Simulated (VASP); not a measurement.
# YTe (F-43m) in VASP: single point with PBEsol

Aim: the single point of YTe with PBEsol.

All numbers are computed with VASP 6.6.1; they aren't measurements. Logs are shortened: lines on timing, memory, paths and dates and some standing lists are left out, and cuts for length are marked.

## (1) The cell of the first run

It takes space group F-43m (No. 216, cubic). Conventional cell: a = 6.776 Å, b = 6.776 Å, c = 6.776 Å, α = 90.00°, β = 90.00°, γ = 90.00°. Within 3.9 Å of Y (site symmetry -43m) lie 4 Te at 2.93 Å. Within 3.9 Å of Te (site symmetry -43m) lie 4 Y at 2.93 Å.

## (2) Single point, PBEsol

Contents of POSCAR:

```
YTe
1.0
    0.0000000000      3.3881134005      3.3881134005
    3.3881134005      0.0000000000      3.3881134005
    3.3881134005      3.3881134005      0.0000000000
Y Te
1 1
Direct
    0.0000000000      0.0000000000      0.0000000000
    0.2500000000      0.2500000000      0.2500000000
```

Contents of INCAR.step1:

```
PREC     = Accurate       # precision mode
ENCUT    = 520            # plane-wave cutoff, eV
EDIFF    = 1E-6           # SCF threshold, eV
ISMEAR   = 0              # smearing method
SIGMA    = 0.05           # smearing width, eV
LREAL    = F              # projectors in reciprocal space
LASPH    = T              # aspherical terms in the spheres
NELM     = 80             # most SCF steps
ALGO     = Normal         # electronic algorithm
ISIF     = 2              # what is computed and relaxed
LWAVE    = F              # write WAVECAR
LCHARG   = T              # write CHGCAR
LMAXMIX  = 4              # l up to which the mixer works
GGA      = PS             # functional
NBANDS   = 16             # bands
```

Contents of KPOINTS.step1:

```
Automatic mesh
0
Gamma
  8 8 8
```

Contents of INCAR.step2:

```
PREC     = Accurate       # precision mode
ENCUT    = 520            # plane-wave cutoff, eV
EDIFF    = 1E-6           # SCF threshold, eV
ISMEAR   = -5             # smearing method
SIGMA    = 0.05           # smearing width, eV
LREAL    = F              # projectors in reciprocal space
LASPH    = T              # aspherical terms in the spheres
NELM     = 80             # most SCF steps
ALGO     = Normal         # electronic algorithm
ISIF     = 2              # what is computed and relaxed
LWAVE    = F              # write WAVECAR
LCHARG   = F              # write CHGCAR
LMAXMIX  = 4              # l up to which the mixer works
GGA      = PS             # functional
LORBIT   = 10             # projections on sites
NBANDS   = 16             # bands
NEDOS    = 1001           # points of the DOS
ICHARG   = 11             # starting density
```

Contents of KPOINTS.step2:

```
Automatic mesh
0
Gamma
  12 12 12
```

Potentials or basis: VASP PAW PBE potentials, release 64 (Y_sv, Te).

Launch:

```sh
> cat potpaw_PBE.64/Y_sv/POTCAR potpaw_PBE.64/Te/POTCAR > POTCAR
> cp INCAR.step1 INCAR
> cp KPOINTS.step1 KPOINTS
> mpirun -np 1 vasp_std > vasp.out
> cp INCAR.step2 INCAR
> cp KPOINTS.step2 KPOINTS
> mpirun -np 1 vasp_std > vasp.out
```

OUTCAR:

```text
PREC = Accurate
   ENCUT = 520
   EDIFF = 1E-6
   ISMEAR = -5
   LREAL = F
   LASPH = T
   NELM = 80
   ISIF = 2
   GGA = PS
   LORBIT = 10
   ICHARG = 11

 ion  position               nearest neighbor table
   1  0.000  0.000  0.000-   2 2.93   2 2.93   2 2.93   2 2.93
   2  0.250  0.250  0.250-   1 2.93   1 2.93   1 2.93   1 2.93

  LATTYP: Found a face centered cubic cell.
 ALAT       =     6.7762268010

  Lattice vectors:

 A1 = (   0.0000000000,   3.3881134005,   3.3881134005)
 A2 = (   3.3881134005,   0.0000000000,   3.3881134005)
 A3 = (   3.3881134005,   3.3881134005,   0.0000000000)

Analysis of symmetry for initial positions (statically):
=====================================================================
 Subroutine PRICEL returns:
 Original cell was already a primitive cell.

 Routine SETGRP: Setting up the symmetry group for a
 face centered cubic supercell.

 Subroutine GETGRP returns: Found 24 space group operations
 (whereof 24 operations were pure point group operations)
 out of a pool of 48 trial point group operations.

The static configuration has the point symmetry T_d .

Analysis of symmetry for dynamics (positions and initial velocities):
=====================================================================
 Subroutine PRICEL returns:
 Original cell was already a primitive cell.

 Routine SETGRP: Setting up the symmetry group for a
 face centered cubic supercell.

 Subroutine GETGRP returns: Found 24 space group operations
 (whereof 24 operations were pure point group operations)
 out of a pool of 48 trial point group operations.

The dynamic configuration has the point symmetry T_d .

 Subroutine INISYM returns: Found 24 space group operations
 (whereof 24 operations are pure point group operations),
 and found     1 'primitive' translations

----------------------------------------------------------------------------------------

                                     Primitive cell

  volume of cell :      77.7864

  direct lattice vectors                    reciprocal lattice vectors
     0.000000000  3.388113400  3.388113400    -0.147574754  0.147574754  0.147574754
     3.388113400  0.000000000  3.388113400     0.147574754 -0.147574754  0.147574754
     3.388113400  3.388113400  0.000000000     0.147574754  0.147574754 -0.147574754

  length of vectors
     4.791515922  4.791515922  4.791515922     0.255606971  0.255606971  0.255606971

  position of ions in fractional coordinates (direct lattice)
     0.000000000  0.000000000  0.000000000
     0.250000000  0.250000000  0.250000000

  ion indices of the primitive-cell ions
   primitive index   ion index
                 1           1
                 2           2

----------------------------------------------------------------------------------------

 KPOINTS: Automatic mesh

Automatic generation of k-mesh.
 Grid dimensions read from file:
 generate k-points for:   12   12   12

 Generating k-lattice:

  Cartesian coordinates                     Fractional coordinates (reciprocal lattice)
    -0.012297896  0.012297896  0.012297896     0.083333333  0.000000000  0.000000000
     0.012297896 -0.012297896  0.012297896     0.000000000  0.083333333  0.000000000
     0.012297896  0.012297896 -0.012297896     0.000000000  0.000000000  0.083333333

  Length of vectors
     0.021300581  0.021300581  0.021300581

  Shift w.r.t. Gamma in fractional coordinates (k-lattice)
     0.000000000  0.000000000  0.000000000

 TETIRR: Found    247 inequivalent tetrahedra from    10368

 Subroutine IBZKPT returns following result:
 ===========================================

 Found     72 irreducible k-points:

 Following reciprocal coordinates:
            Coordinates               Weight
  0.000000  0.000000  0.000000      1.000000
  0.083333  0.000000  0.000000      8.000000
  0.166667  0.000000  0.000000      8.000000
  0.250000  0.000000  0.000000      8.000000
  0.333333  0.000000  0.000000      8.000000
  0.416667  0.000000  0.000000      8.000000
[... 16 lines left out ...]
  0.500000  0.166667  0.000000     24.000000
 -0.416667  0.166667  0.000000     24.000000
 [... further k-points ...]
   k-points           NKPTS =     72   k-points in BZ     NKDIM =     72   number of bands    NBANDS=     16
   number of dos      NEDOS =   1001   number of ions     NIONS =      2
   total plane-waves  NPLWV =  46656
   dimension x,y,z NGX =    36 NGY =   36 NGZ =   36
   dimension x,y,z NGXF=    72 NGYF=   72 NGZF=   72
   ions per type =               1   1
   NGX,Y,Z   is equivalent  to a cutoff of  12.49, 12.49, 12.49 a.u.
   NGXF,Y,Z  is equivalent  to a cutoff of  24.98, 24.98, 24.98 a.u.
 SYSTEM =  unknown system
   PREC   = accura    normal or accurate (medium, high low for compatibility)
   ISTART =      0    job   : 0-new  1-cont  2-samecut
   ICHARG =     11    charge: 1-file 2-atom 10-const
   ISPIN  =      1    spin polarized calculation?
   LNONCOLLINEAR =      F non collinear calculations
   LSORBIT =      F    spin-orbit coupling
   LASPH  =      T    aspherical Exc in radial PAW
   ENCUT  =  520.0 eV  38.22 Ry    6.18 a.u.   8.91  8.91  8.91*2*pi/ulx,y,z
   NELM   =     80;   NELMIN=  2; NELMDL=  0     # of ELM steps
   EDIFF  = 0.1E-05   stopping-criterion for ELM
   LREAL  =      F    real-space projection
   EDIFFG = 0.1E-04   stopping-criterion for IOM
   NSW    =      0    number of steps for IOM
   IBRION =     -1    ionic relax: 0-MD 1-quasi-New 2-CG
   NFREE  =      0    steps in history (QN), initial steepest desc. (CG)
   ISIF   =      2    stress and relaxation
   ISYM   =      2    0-nonsym 1-usesym 2-fastsym
   POTIM  = 0.5000    time-step for ionic-motion
   TEBEG  =    0.0;   TEEND  =   0.0 temperature during run
   PSTRESS=    0.0 pullay stress
   NELECT =      17.0000    total number of electrons
   NUPDOWN=      -1.0000    fix difference up-down
   EMIN   =  10.00;   EMAX   =-10.00  energy-range for DOS
   EFERMI =   0.00;   METHOD = LEGACY
   ISMEAR =    -5;   SIGMA  =   0.05  broadening in eV -4-tet -1-fermi 0-gaus
   EFERMI_NEDOS =   21; number of points for ismear=-14 and -15
   IALGO  =     38    algorithm
   IMIX   =      4    mixing-type and parameters
     AMIX     =   0.40;   BMIX     =  1.00
     AMIX_MAG =   1.60;   BMIX_MAG =  1.00
  volume/ion in A,a.u.               =      38.89       262.46
  Fermi-wavevector in a.u.,A,eV,Ry     =   0.986105  1.863468 13.230349  0.972403
  Thomas-Fermi vector in A             =   2.117461
   LORBIT       =     10    0 simple, 1 ext, 2 COOP (PROOUT), +10 PAW based schemes
   GGA     = PS    functional components
   LHFCALC =     F    Hartree Fock is set to
   AEXX    =    0.0000 exact exchange contribution
   IVDW    =     0    specifies the selected vdW correction
   LEPSILON=     F    determine dielectric tensor
   LRPA    =     F    only Hartree local field effects (RPA)
 non-spin polarized calculation
 Fermi weights with tetrahedron method with Bloechl corrections
  energy-cutoff  :      520.00
  volume of cell :       77.79
 maximum number of plane-waves:      2121

 number of electron      17.0000001 magnetization

 Free energy of the ion-electron system (eV)
  ---------------------------------------------------
  ext. energy  EPLUGINS =         0.00000000
  ---------------------------------------------------
  free energy    TOTEN  =       -12.05057257 eV

  energy without entropy =      -12.05057257  energy(sigma->0) =      -12.05057257

 E-fermi :   4.1107     XC(G=0):  -8.5015

 val. band max:        4.0978040327   @ k =   0.5000   0.2500   0.0833
 cond. band min:       4.0865745579   @ k =   0.3333   0.2500   0.0833
 fundamental gap:     -0.0112294749
 Fermi energy:         4.1106643156

 k-point     1 :       0.0000    0.0000    0.0000
  band No.  band energies     occupation
      1     -39.7370      2.00000
      2     -19.7636      2.00000
      3     -19.7636      2.00000
      4     -19.7636      2.00000
      5      -8.2909      2.00000
      6       0.3810      2.00000
[... 8 lines left out ...]
     15       9.3190      0.00000
     16       9.3190      0.00000

 k-point     2 :       0.0833    0.0000    0.0000
  band No.  band energies     occupation
      1     -39.7368      2.00000
      2     -19.7674      2.00000
      3     -19.7641      2.00000
      4     -19.7641      2.00000
      5      -8.2643      2.00000
      6       0.2720      2.00000
[... 8 lines left out ...]
     15       9.0221      0.00000
     16       9.3047      0.00000

 k-point     3 :       0.1667    0.0000    0.0000
  band No.  band energies     occupation
      1     -39.7365      2.00000
      2     -19.7777      2.00000
      3     -19.7655      2.00000
      4     -19.7655      2.00000
      5      -8.1911      2.00000
      6       0.0237      2.00000
[... 8 lines left out ...]
     15       8.5274      0.00000
     16       9.4160      0.00000

 k-point     4 :       0.2500    0.0000    0.0000
  band No.  band energies     occupation
      1     -39.7360      2.00000
      2     -19.7917      2.00000
      3     -19.7673      2.00000
      4     -19.7673      2.00000
      5      -8.0895      2.00000
      6      -0.2370      2.00000
[... 8 lines left out ...]
     15       8.3238      0.00000
     16       9.8094      0.00000
[... 324 lines left out ...]
 k-point    22 :       0.4167    0.1667    0.0000
  band No.  band energies     occupation
      1     -39.7351      2.00000
      2     -19.8098      2.00000
      3     -19.7752      2.00000
      4     -19.7732      2.00000
      5      -7.9016      2.00000
      6      -0.4683      2.00000
[... 8 lines left out ...]
     15       9.2066      0.00000
     16      10.0491      0.00000

 k-point    23 :       0.5000    0.1667    0.0000
  band No.  band energies     occupation
      1     -39.7349      2.00000
      2     -19.8160      2.00000
      3     -19.7777      2.00000
      4     -19.7735      2.00000
      5      -7.8477      2.00000
      6      -0.4766      2.00000
[... 8 lines left out ...]
     15       9.8664      0.00000
     16      10.3401      0.00000

 k-point    24 :      -0.4167    0.1667    0.0000
  band No.  band energies     occupation
      1     -39.7349      2.00000
      2     -19.8166      2.00000
      3     -19.7790      2.00000
      4     -19.7727      2.00000
      5      -7.8408      2.00000
      6      -0.4488      2.00000
[... 8 lines left out ...]
     15       9.7864      0.00000
     16      10.6661      0.00000

 [... further k-points ...]
[... 5 lines left out ...]
  --------------------------------------------------------------------------------------
  -------------------------------------------------------------------------------------
  Total       -0.0363969     -0.0363969     -0.0363969      0.0000000      0.0000000      0.0000000
  in kB       -0.7496724     -0.7496724     -0.7496724      0.0000000      0.0000000      0.0000000
  external PRESSURE =      -0.7496724 kB  Pullay stress =       0.0000000 kB

 VOLUME and BASIS-vectors are now :
 -----------------------------------------------------------------------------
  energy-cutoff  :      520.00
  volume of cell :       77.79
      direct lattice vectors                 reciprocal lattice vectors
     0.000000000  3.388113400  3.388113400    -0.147574754  0.147574754  0.147574754
     3.388113400  0.000000000  3.388113400     0.147574754 -0.147574754  0.147574754
     3.388113400  3.388113400  0.000000000     0.147574754  0.147574754 -0.147574754

 POSITION                                       TOTAL-FORCE (eV/Angst)
 -----------------------------------------------------------------------------------
      0.00000      0.00000      0.00000         0.000000      0.000000      0.000000
      1.69406      1.69406      1.69406        -0.000000     -0.000000     -0.000000
 -----------------------------------------------------------------------------------
    total drift:                                0.000000      0.000000      0.000000

  FREE ENERGIE OF THE ION-ELECTRON SYSTEM (eV)
  ---------------------------------------------------
  free  energy   TOTEN  =       -12.0505725725 eV

  energy  without entropy=      -12.0505725725  energy(sigma->0) =      -12.05057257

 total charge

# of ion       s       p       d       f       tot
--------------------------------------------------
    1        2.178   6.267   1.000   0.029   9.473
    2        1.339   2.161   0.031   0.000   3.531
--------------------------------------------------
tot          3.517   8.427   1.031   0.029  13.004
```

It used 180 s of CPU time on 1 thread of AMD EPYC 7R13 Processor (Zen 3), on a shared host.

What came out:

- Valence electrons inside the program's atomic spheres: Y 9.47; Te 3.53

Levels at points of the mesh, in eV from the Fermi level:
```csv
k point,band 5,band 6,band 7,band 8,band 9,band 10,band 11,band 12
"(0.00, 0.00, 0.00)",-12.40,-3.73,-3.73,-3.73,0.05,0.83,0.83,3.81
"(0.50, 0.00, 0.00)",-11.99,-4.70,-3.53,-3.53,0.75,1.05,1.05,2.20
"(0.50, 0.50, 0.00)",-11.85,-4.90,-3.31,-3.31,-0.68,0.57,1.60,1.67
```

Caveat: the PAW data sets were made with another functional, which shifts forces and pressure a little; spin-orbit coupling is left out, which moves the levels of the heavy elements; tetrahedron occupations give inexact forces and stress in metals.
